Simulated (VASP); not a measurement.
Input:

```
CELL_PARAMETERS angstrom
      1.62197    -2.80933     0.00000
      1.62197     2.80933     0.00000
      0.00000     0.00000     5.15056
ATOMIC_POSITIONS crystal
  Zr 0.33333 0.66667 0.25000
  Zr 0.66667 0.33333 0.75000
```

Method: r2SCAN meta-GGA, VASP's PBE PAW potentials (set 64) (plane waves; VASP). Numerical set-up: 480 eV cut-off, 18×18×10 Γ-centred mesh, first-order Methfessel-Paxton smearing of 0.10 eV, potentials Zr_sv.

Each row applies one change to this cell, which was relaxed at other settings and keeps the small stress of the first row; at a fixed cut-off the stress holds a Pulay part, so it need not integrate to ΔE exactly. Stress is in GPa, positive when the cell is compressed.

```json
[
 {"change": "none", "ΔE (meV/atom)": "0.0", "σxx": "0.17", "σyy": "0.17", "σzz": "0.22", "largest shear component, with its sign (GPa)": "0.00", "largest force (eV/Å)": "0.000"},
 {"change": "isotropic strain of +0.5 %", "ΔE (meV/atom)": "1.1", "σxx": "-1.23", "σyy": "-1.23", "σzz": "-1.22", "largest shear component, with its sign (GPa)": "0.00", "largest force (eV/Å)": "0.000"},
 {"change": "isotropic strain of -0.5 %", "ΔE (meV/atom)": "2.1", "σxx": "1.64", "σyy": "1.64", "σzz": "1.73", "largest shear component, with its sign (GPa)": "0.00", "largest force (eV/Å)": "0.000"},
 {"change": "isotropic strain of +1.0 %", "ΔE (meV/atom)": "5.3", "σxx": "-2.55", "σyy": "-2.55", "σzz": "-2.58", "largest shear component, with its sign (GPa)": "0.00", "largest force (eV/Å)": "0.000"},
 {"change": "isotropic strain of -1.0 %", "ΔE (meV/atom)": "7.4", "σxx": "3.18", "σyy": "3.18", "σzz": "3.32", "largest shear component, with its sign (GPa)": "0.00", "largest force (eV/Å)": "0.000"},
 {"change": "isotropic strain of +1.5 %", "ΔE (meV/atom)": "12.5", "σxx": "-3.80", "σyy": "-3.80", "σzz": "-3.88", "largest shear component, with its sign (GPa)": "0.00", "largest force (eV/Å)": "0.000"},
 {"change": "isotropic strain of -1.5 %", "ΔE (meV/atom)": "16.1", "σxx": "4.80", "σyy": "4.80", "σzz": "4.99", "largest shear component, with its sign (GPa)": "0.00", "largest force (eV/Å)": "0.000"},
 {"change": "isotropic strain of +2.0 %", "ΔE (meV/atom)": "22.5", "σxx": "-4.99", "σyy": "-4.99", "σzz": "-5.12", "largest shear component, with its sign (GPa)": "0.00", "largest force (eV/Å)": "0.000"},
 {"change": "isotropic strain of -2.0 %", "ΔE (meV/atom)": "28.3", "σxx": "6.49", "σyy": "6.49", "σzz": "6.73", "largest shear component, with its sign (GPa)": "0.00", "largest force (eV/Å)": "0.000"},
 {"change": "isotropic strain of +2.5 %", "ΔE (meV/atom)": "35.4", "σxx": "-6.11", "σyy": "-6.11", "σzz": "-6.30", "largest shear component, with its sign (GPa)": "0.00", "largest force (eV/Å)": "0.000"},
 {"change": "isotropic strain of -2.5 %", "ΔE (meV/atom)": "44.0", "σxx": "8.26", "σyy": "8.26", "σzz": "8.57", "largest shear component, with its sign (GPa)": "0.00", "largest force (eV/Å)": "0.000"},
 {"change": "isotropic strain of +3.0 %", "ΔE (meV/atom)": "50.9", "σxx": "-7.16", "σyy": "-7.16", "σzz": "-7.41", "largest shear component, with its sign (GPa)": "0.00", "largest force (eV/Å)": "0.000"},
 {"change": "isotropic strain of -3.0 %", "ΔE (meV/atom)": "63.4", "σxx": "10.12", "σyy": "10.12", "σzz": "10.52", "largest shear component, with its sign (GPa)": "0.00", "largest force (eV/Å)": "0.000"}
]
```

Failed runs are left out, and for metals the shear rows, which the mesh's noise covers.

The compound is Zr in the hcp structure.
